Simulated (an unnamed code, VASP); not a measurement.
**ZrN (ZrN strained to the junction's net) in two plane-wave programs**

One calculation is typed for both programs; each brings its own data sets. How far apart do they land? The cell is generated by rule, not measured, and may not be a known phase. The structure shown is the end of the unnamed-code relaxation below.

Program: the unnamed code. Level of theory: plane waves, with VASP 6.6.1 beside it; PBE. Results are calculated unless marked as measured.

## Step 1: The structure

It takes space group Fm-3m (No. 225, cubic). The conventional cell has a = 4.597 Å, b = 4.597 Å, c = 4.597 Å, α = 90.00°, β = 90.00°, γ = 90.00°. Nearest to Zr lie 6 N at 2.30 Å. N has 6 Zr at 2.30 Å nearest. Farther neighbours and most contacts between anions are not listed. That group holds within 0.01 Å; judged at 0.001 Å it is R-3m (No. 166).

Coordinates:

```cif
data_structure
_symmetry_space_group_name_H-M 'Fm-3m'
_symmetry_Int_Tables_number 225
_cell_length_a 4.5970
_cell_length_b 4.5970
_cell_length_c 4.5970
_cell_angle_alpha 90.000
_cell_angle_beta 90.000
_cell_angle_gamma 90.000
_cell_volume 97.14
loop_
_atom_site_label
_atom_site_type_symbol
_atom_site_symmetry_multiplicity
_atom_site_Wyckoff_symbol
_atom_site_fract_x
_atom_site_fract_y
_atom_site_fract_z
_atom_site_occupancy
Zr1 Zr 4 a 0.00000 0.00000 0.00000 1
N1 N 4 b 0.00000 0.00000 0.50000 1
```

## Step 2: unnamed code: relaxation, PBE

The unnamed code runs on its default PAW (the set named soft_2) files.

This run makes the geometry at which the two programs are then compared.

input.yaml reads:

```yaml
crystal:
  lattice:
    - [3.253, 0.0, 0.0]
    - [-1.6265, 2.8171806385, 0.0]
    - [0.0, 0.0, 7.9669042219]
  atoms:
    - { symbol: Zr, position: [0.0, 0.0, 0.0] }
    - { symbol: "N", position: [0.3333333333, 0.6666666667, 0.1666666667] }
    - { symbol: Zr, position: [0.6666666667, 0.3333333333, 0.3333333333] }
    - { symbol: "N", position: [0.0, 0.0, 0.5] }
    - { symbol: Zr, position: [0.3333333333, 0.6666666667, 0.6666666667] }
    - { symbol: "N", position: [0.6666666667, 0.3333333333, 0.8333333333] }
kpoints:
  mp_grid: { grid: [12, 12, 4] }
scf:
  occupations: { method: fermi_dirac, width: 0.1 }
  max_iter: 150
hamiltonian:
  xc: pbe
relax:
  f_tol: 0.01
  max_steps: 40
  cell: { fix: [a, b, angles] }
```

Started as:

```sh
dft run input.yaml --threads 4 --pin off --max-ram 12288MiB --backend cpu --events-out ev --progress --plain --runs-dir out
```

Numbers of over 12 decimals in the logs are rounded to 6 here.

Log:

```text
Engine: dft, aarch64-unknown-linux-gnu
Pseudopotentials: kind: paw
Pseudopotential: Zr, paw, valence charge 12, recommended cutoff 420 eV (normal), Zr.paw
Pseudopotential: N, paw, valence charge 5, recommended cutoff 420 eV (normal), N.paw
Functional definition: PBE
  parameter kappa = 0.804
  parameter beta = 0.066725
  exchange = pbe_x(kappa = kappa, mu = beta*pi^2/3)
  correlation = pbe_c(beta = beta)
Crystal: 6 atoms, lattice volume = 73.011 Å³
Basis set: ecut = 420 eV, 1515 PW (Γ), exchange–correlation on 48×48×108 points (8 copies of the dense FFT grid, shifted against one another)
Bands: 32, of which v1, the nominal top of the filled ones, is band 26 counted from 1 (25 counted from 0)
Symmetry: 36 space group operations
Space group: R-3m (ITA 166), of the structure as read, at distance tolerance 4.2e-5 Å
k-points: 69 of 576
Non-local potential: Zr, projectors of the file, l = 0: 3, l = 1: 2, l = 2: 2, l = 3: 2
Non-local potential: N, projectors of the file, l = 0: 2, l = 1: 2, l = 2: 1
PAW form: soft (Blöchl's): semilocal exchange-correlation on the pseudo side does not see the compensation charge
PAW one-centre angular grid: Zr, 590 points (default); XC on 64 Gauss nodes
PAW one-centre angular grid: N, 110 points (default); XC on 64 Gauss nodes
Initial density: superposition of atomic densities (neutral atoms: chi_scale 0, normalization atom), corrected by the library's trained network
Initial wavefunctions: pseudopotential atomic-orbital guess
Functional: x = pbe(κ = 0.804, μ = 0.219515), c = pbe(β = 0.066725)
SCF iter   1: F=—  HF=-13713.970064 eV  |F-HF|=—  |Δ(HF+E_count)|=         —  Δρ=1.22e-3  dr2=1.19e-3  ethr=1.77e-3  ⟨swp⟩=4.6  Hψ=8368  notcnv=0
preconditioner: auto → Kerker (q_TF=auto, 2.570 Å⁻¹)  [metal: Δε(μ)=0.037 eV  Ē_g=17.380 eV  σ=0.100 eV  W_gap=0.09  n_scr=24 (ndim 8)  ℏωp=29.2 eV  f_vac=0.000  D(μ)=1.88/eV (n_scr^D=4)]
SCF iter   2: F=—  HF=-13713.967877 eV  |F-HF|=—  |Δ(HF+E_count)|=   2.19e-3  Δρ=4.34e-4  dr2=8.00e-5  ethr=2.34e-6  ⟨swp⟩=2.0  Hψ=4514  notcnv=0
SCF iter   3: F=—  HF=-13713.967940 eV  |F-HF|=—  |Δ(HF+E_count)|=   6.26e-5  Δρ=2.21e-4  dr2=2.21e-5  ethr=1.57e-7  ⟨swp⟩=2.1  Hψ=3201  notcnv=0
SCF iter   4: F=—  HF=-13713.967955 eV  |F-HF|=—  |Δ(HF+E_count)|=   1.45e-5  Δρ=3.71e-5  dr2=5.25e-7  ethr=4.34e-8  ⟨swp⟩=2.0  Hψ=3736  notcnv=0
SCF iter   5: F=—  HF=-13713.967955 eV  |F-HF|=—  |Δ(HF+E_count)|=   2.63e-7  Δρ=1.13e-5  dr2=1.02e-7  ethr=1.03e-9  ⟨swp⟩=2.0  Hψ=3887  notcnv=0
SCF iter   6: F=-13713.967955 eV  HF=-13713.967955 eV  |F-HF|=3.38e-10  |Δ(HF+E_count)|=   1.07e-8  Δρ=2.47e-6  dr2=2.98e-9  ethr=1.96e-10  ⟨swp⟩=3.7  Hψ=6163  notcnv=0
SCF 1 converged in 6 iterations: F = -13713.967955 eV  dr2 = 2.98e-9
  greatest PAW one-centre occupation: 0.995 electrons in one spin orbital (limit 2), on the Zr atom at site 4 (counted from 0), in its partial waves of l = 0
relax step   1: F+E_penalty+E_count = -13713.96795477 eV  Δ(F+E_penalty+E_count) = +0.000e0 eV  max|allowed force component| = 3.223e-27 eV/Å  Δτ_max = 0.0000 Å  P = -0.841 GPa  Ω = 73.011 Å³  fix = [a, b, alpha, beta, gamma]  reactions: a -0.822, b -0.822 GPa  (6 SCF iters, dr2 threshold 1.00e-7 eV, accepted)
[...]
relax step   2: F+E_penalty+E_count = -13713.96862345 eV  Δ(F+E_penalty+E_count) = -6.687e-4 eV  max|allowed force component| = 2.347e-26 eV/Å  Δτ_max = 0.0000 Å  P = +0.255 GPa  Ω = 72.693 Å³  energy of the carried Pulay correction = +7.206e-4 eV  fix = [a, b, alpha, beta, gamma]  (4 SCF iters, dr2 threshold 6.00e-7 eV, rejected (line search))
[...]
relax step   3: F+E_penalty+E_count = -13713.96872838 eV  Δ(F+E_penalty+E_count) = -7.736e-4 eV  max|allowed force component| = 1.057e-28 eV/Å  Δτ_max = 0.0000 Å  P = -0.313 GPa  Ω = 72.857 Å³  energy of the carried Pulay correction = +3.486e-4 eV  fix = [a, b, alpha, beta, gamma]  reactions: a -0.468, b -0.468 GPa  (6 SCF iters, accepted)
[...]
relax step   4: F+E_penalty+E_count = -13713.96833154 eV  Δ(F+E_penalty+E_count) = +3.968e-4 eV  max|allowed force component| = 3.496e-28 eV/Å  Δτ_max = 0.0000 Å  P = -0.320 GPa  Ω = 72.857 Å³  fix = [a, b, alpha, beta, gamma]  reactions: a -0.472, b -0.472 GPa  stress off target by 1.71e-2 GPa on what of the cell is left free  SCF on the basis re-selected at this cell (its energy is not comparable with the rows above)  (4 SCF iters)
basis re-selected at this cell: Δ(F+E_penalty+E_count) = +3.968e-4 eV, ΔP = -0.007 GPa vs the last step (what re-selecting the basis moved, of the pressure what is left beyond the Pulay correction that the steps carried, after the strain that the cell walked since its last selection, with what the two solves' SCF thresholds leave and, on support functions, any second-order correction that the steps lacked; it is no m [...]
SCF converged after 4 iterations
Free energy (F): -13713.968332 eV
Harris-Foulkes:  -13713.968332 eV  (|F-HF|=1.82e-12)
Internal energy: -13713.905880 eV  (E = F + TS)
E sigma→0 (E₀):  -13713.937106 eV
Entropy (-TS):   -0.062452 eV (-10.409 meV/atom)
Fermi energy:    17.526016 eV
--- Per-component energies (eV) ---
  E_band       = -85.238802
  E_kinetic    = 1401.162351
  E_local      = -1882.162996  (includes V_loc(G=0)·N_el)
  E_nonlocal   = 369.432024
  E_hartree    = 566.405906
  E_xc         = -672.408802
  E_vxc        = -811.708902  (∫ρ·V_xc dr)
  E_paw        = -9241.189282  (= ΣΔE_a)
  E_vpaw       = -294.773403  (= ΣTr[D̂ρ^β])
  E_aug_tail   = 0.000347  (compensation charges beyond the density's cutoff)
  E_ewald      = -4255.145428
  E_smearing   = -0.062452  (= −TS)
  E_closure    = 0.000000  (closes the sum)
  Σ components = -13713.968332   (vs F -13713.968332, Δ=0.00e0)
--- Forces (eV/Å), atoms counted from 1 ---
  atom   1  Zr     0.00000000     0.00000000     0.00000000
  atom   2  N      0.00000000    -0.00000000     0.00000000
  atom   3  Zr    -0.00000000     0.00000000     0.00000000
  atom   4  N      0.00000000    -0.00000000     0.00000000
  atom   5  Zr     0.00000000     0.00000000     0.00000000
  atom   6  N      0.00000000     0.00000000     0.00000000
  max |Σ_I F_I| component: 1.96e-28 eV/Å
--- Stress (GPa, compression-positive) ---
       -0.472161       0.000000      -0.000000
        0.000000      -0.472161      -0.000000
       -0.000000      -0.000000      -0.017095
  P = ⅓ Tr σ = -0.3205 GPa (-3.205 kbar)
--- Relaxed structure (3 steps of the walk, 2 accepted, 1 SCFs on fresh bases) ---
  F+E_penalty+E_count = -13713.96833154 eV   max|allowed force component| = 3.496e-28 eV/Å   (the final SCF, on the basis selected at the relaxed cell)
  cell:  # Å, volume = 72.8569 Å³
    - [3.253000, 0, 0]
    - [-1.626500, 2.817181, 0]
    - [0, 0, 7.950084]
  atoms:
    - { symbol: Zr, position: [0, 0, 0] }
    - { symbol: N, position: [0.333333, 0.666667, 0.166667] }
    - { symbol: Zr, position: [0.666667, 0.333333, 0.333333] }
    - { symbol: N, position: [0, 0, 0.5] }
    - { symbol: Zr, position: [0.333333, 0.666667, 0.666667] }
    - { symbol: N, position: [0.666667, 0.333333, 0.833333] }
```

Wall time 6 s (4 threads of Arm Neoverse V2, shared host); peak memory 0.47 GiB.

## Step 3: VASP: single point, PBE

The same cell, functional, mesh and smearing now go to VASP, with its own data sets.

Lines of VASP's logs that name or quote its potential files are left out.

INCAR reads:

```
SYSTEM = ZrN
PREC = Accurate
ENCUT = 600
EDIFF = 1E-06
NELM = 120
ISMEAR = -1
SIGMA = 0.1
LREAL = .FALSE.
ALGO = Normal
GGA = PE
NBANDS = 31
LASPH = .TRUE.
LORBIT = 11
LWAVE = .FALSE.
LCHARG = .FALSE.
ISIF = 2
GGA_COMPAT = .FALSE.
KPAR = 2
```

POSCAR reads:

```
ZrN
1.0
    3.2530000000      0.0000000000      0.0000000000
   -1.6265000000      2.8171806385      0.0000000000
    0.0000000000      0.0000000000      7.9500841897
Zr N
3 3
Direct
    0.0000000000      0.0000000000      0.0000000000
    0.6666666667      0.3333333333      0.3333333333
    0.3333333333      0.6666666667      0.6666666667
    0.3333333333      0.6666666667      0.1666666667
    0.0000000000      0.0000000000      0.5000000000
    0.6666666667      0.3333333333      0.8333333333
```

KPOINTS reads:

```
Automatic mesh
0
Gamma
12 12 4
0 0 0
```

The projector-augmented-wave data sets are Zr_sv and N (PBE family, release 64).

Started as:

```sh
mpirun -np 2 vasp_std
```

Log:

```text
[banner, memory and clock lines left out]
running    2 mpi-ranks, on    1 nodes
 distrk:  each k-point on    1 cores,    2 groups
 distr:  one band on    1 cores,    1 groups

 POSCAR found type information on POSCAR ZrN
 POSCAR found :  2 types and       6 ions
 LDA part: xc-table for (Slater+PW92), standard interpolation
 POSCAR, INCAR and KPOINTS ok, starting setup
 FFT: planning ... GRIDC
 FFT: planning ... GRID_SOFT
 FFT: planning ... GRID
 WAVECAR not read
 entering main loop
       N       E                     dE             d eps       ncg     rms          rms(c)
DAV:   1     0.541115652009E+03    0.54112E+03   -0.30773E+04  4278   0.187E+03
DAV:   2    -0.251501546159E+02   -0.56627E+03   -0.55205E+03  5103   0.501E+02
DAV:   3    -0.693206812519E+02   -0.44171E+02   -0.43802E+02  6701   0.125E+02
DAV:   4    -0.715135049901E+02   -0.21928E+01   -0.21904E+01  6347   0.238E+01
DAV:   5    -0.715640552222E+02   -0.50550E-01   -0.50545E-01  5927   0.362E+00    0.371E+01
DAV:   6    -0.612594608460E+02    0.10305E+02   -0.65348E+01  4969   0.403E+01    0.158E+01
DAV:   7    -0.611893078337E+02    0.70153E-01   -0.58173E+00  6737   0.110E+01    0.910E+00
DAV:   8    -0.611643958125E+02    0.24912E-01   -0.35351E-01  5133   0.390E+00    0.951E-01
DAV:   9    -0.611544798378E+02    0.99160E-02   -0.13128E-01  6007   0.148E+00    0.664E-01
DAV:  10    -0.611538672693E+02    0.61257E-03   -0.16943E-02  5398   0.867E-01    0.165E-01
DAV:  11    -0.611539485077E+02   -0.81238E-04   -0.63945E-04  6456   0.193E-01    0.485E-02
DAV:  12    -0.611539251599E+02    0.23348E-04   -0.49947E-05  5871   0.414E-02    0.107E-02
DAV:  13    -0.611539254814E+02   -0.32148E-06   -0.23225E-06  4158   0.106E-02
   1 F= -.61153925E+02 E0= -.61122718E+02  d E =-.624141E-01
```

Parts of OUTCAR (step 3):

```text
ion  position               nearest neighbor table
   1  0.000  0.000  0.000-   4 2.30   6 2.30   4 2.30   6 2.30   6 2.30   4 2.30   2 3.25   3 3.25
                             3 3.25   2 3.25   3 3.25   2 3.25
   2  0.667  0.333  0.333-   4 2.30   4 2.30   5 2.30   4 2.30   5 2.30   5 2.30   1 3.25   1 3.25
                             1 3.25   3 3.25   3 3.25   3 3.25
   3  0.333  0.667  0.667-   6 2.30   6 2.30   5 2.30   6 2.30   5 2.30   5 2.30   1 3.25   1 3.25
                             1 3.25   2 3.25   2 3.25   2 3.25
   4  0.333  0.667  0.167-   2 2.30   2 2.30   1 2.30   2 2.30   1 2.30   1 2.30
   5  0.000  0.000  0.500-   2 2.30   3 2.30   3 2.30   2 2.30   2 2.30   3 2.30
   6  0.667  0.333  0.833-   3 2.30   3 2.30   1 2.30   3 2.30   1 2.30   1 2.30

  LATTYP: Found a hexagonal cell.
 ALAT       =     3.2530000000
 C/A-ratio  =     2.4439238210

 Subroutine GETGRP returns: Found 12 space group operations
 (whereof 12 operations were pure point group operations)

The static configuration has the point symmetry D_3d.

 Found     69 irreducible k-points:

   k-points           NKPTS =     69   k-points in BZ     NKDIM =     69   number of bands    NBANDS=     31

   dimension x,y,z NGX =    28 NGY =   28 NGZ =   64
   dimension x,y,z NGXF=    56 NGYF=   56 NGZF=  128

   ENCUT  =  600.0 eV  44.10 Ry    6.64 a.u.   6.50  6.50 15.88*2*pi/ulx,y,z

   NELECT =      51.0000    total number of electrons

 k-points in reciprocal lattice and weights: Automatic mesh
   0.00000000  0.00000000  0.00000000       0.002
   0.08333333  0.00000000  0.00000000       0.010
   0.16666667  0.00000000  0.00000000       0.010
   0.25000000  0.00000000  0.00000000       0.010
   0.33333333  0.00000000  0.00000000       0.010
   0.41666667  0.00000000  0.00000000       0.010
   0.50000000  0.00000000  0.00000000       0.005
   0.08333333  0.08333333  0.00000000       0.010
   0.16666667  0.08333333  0.00000000       0.021
[...]
0.33333333  0.25000000  0.50000000       0.021
   0.33333333  0.33333333  0.50000000       0.003

 average (electrostatic) potential at core
       1 -72.4756       2 -72.4756       3 -72.4756       4 -57.6710       5 -57.6711
       6 -57.6710

 E-fermi :  11.8590

 k-point     1 :       0.0000    0.0000    0.0000
  band No.  band energies     occupation
    ...
     23       9.2166      2.00000
     24       9.2279      2.00000
     25      11.4616      1.96309
     26      11.4616      1.96309
     27      11.4919      1.95035
     28      13.2279      0.00000
     29      13.2279      0.00000
     30      13.4337      0.00000
     31      13.4338      0.00000

 k-point     2 :       0.0833    0.0000    0.0000
  band No.  band energies     occupation
    ...
     23       8.9127      2.00000
     24       8.9456      2.00000
     25      11.4669      1.96114
     26      11.7469      1.50853
     27      11.7598      1.45893
     28      12.4333      0.00639
     29      12.9811      0.00003
     30      13.4576      0.00000
     31      13.6992      0.00000

 k-point     3 :       0.1667    0.0000    0.0000
  band No.  band energies     occupation
    ...
     22       7.4501      2.00000
     23       8.2436      2.00000
     24       8.3905      2.00000
     25      11.3747      1.98437
     26      11.4660      1.96146
     27      12.3689      0.01213
     28      12.4048      0.00849
     29      13.0967      0.00001
     30      13.3861      0.00000
     31      14.4052      0.00000

  Total       -0.1495284     -0.1495284      0.0571256      0.0000000      0.0000000     -0.0000000
  in kB       -3.2882414     -3.2882414      1.2562350      0.0000000      0.0000000     -0.0000000
  external PRESSURE =      -1.7734159 kB  Pullay stress =       0.0000000 kB

  energy-cutoff  :      600.00
  volume of cell :       72.86
      direct lattice vectors                 reciprocal lattice vectors
     3.253000000  0.000000000  0.000000000     0.307408546  0.177482407  0.000000000
    -1.626500000  2.817180639  0.000000000     0.000000000  0.354964814  0.000000000
     0.000000000  0.000000000  7.950084190     0.000000000  0.000000000  0.125784831

 POSITION                                       TOTAL-FORCE (eV/Angst)
 -----------------------------------------------------------------------------------
      0.00000      0.00000      0.00000         0.000000     -0.000000      0.000000
      1.62650      0.93906      2.65003        -0.000000      0.000000      0.000000
     -0.00000      1.87812      5.30006        -0.000000     -0.000000      0.000000
     -0.00000      1.87812      1.32501         0.000000     -0.000000      0.000000
      0.00000      0.00000      3.97504        -0.000000     -0.000000      0.000000
      1.62650      0.93906      6.62507        -0.000000     -0.000000     -0.000000
 -----------------------------------------------------------------------------------
    total drift:                               -0.000000      0.000000      0.000000

  FREE ENERGIE OF THE ION-ELECTRON SYSTEM (eV)
  ---------------------------------------------------
  free  energy   TOTEN  =       -61.1539254814 eV

  energy  without entropy=      -61.0915113577  energy(sigma->0) =      -61.12271842

 total charge
# of ion       s       p       d       tot
------------------------------------------
    1        2.159   6.029   1.662   9.850
    2        2.159   6.029   1.662   9.850
    3        2.159   6.029   1.662   9.850
    4        1.239   2.462   0.000   3.701
    5        1.239   2.462   0.000   3.701
    6        1.239   2.462   0.000   3.701
--------------------------------------------------
tot         10.194  25.472   4.986  40.651

[... 3 further parts left out ...]
```

The run ends at a pressure of -0.18 GPa.

## Step 4: Differences

Known differences besides the potentials themselves: the cutoff is 420 eV in the unnamed code and 600 eV in VASP; the unnamed code's pressure holds a Pulay correction, VASP's none. Total energies have different zeros and are not compared.

Both answers:

| quantity | unnamed code | VASP | difference |
| --- | --- | --- | --- |
| pressure (GPa) | -0.32 | -0.18 | -0.14 |

## Step 5: What came out

```
difference in pressure (single point, PBE) : -0.14 GPa
```

What this shows: The difference in pressure is -0.14 GPa (single point, PBE), within the 1 GPa picked in this series as the mark of a large difference. Such differences can come from data sets, numerical settings and the points named under the comparisons, not from the functional's error against experiment.

[Lines on the potential files, build, host, timing and source positions are cut from VASP's logs without a mark.]

[Logs are printed without paths, hosts, clocks, repeated set-up lines and the standing remarks that a program may print on its own settings, such as how far it seeks lower states.]

[Hosts, paths, dates, database ids (printed as entryN), source tags and the programs' standing remarks are cut or masked in the printed files.]

[VASP runs that did not converge can be left out without a line of their own.]
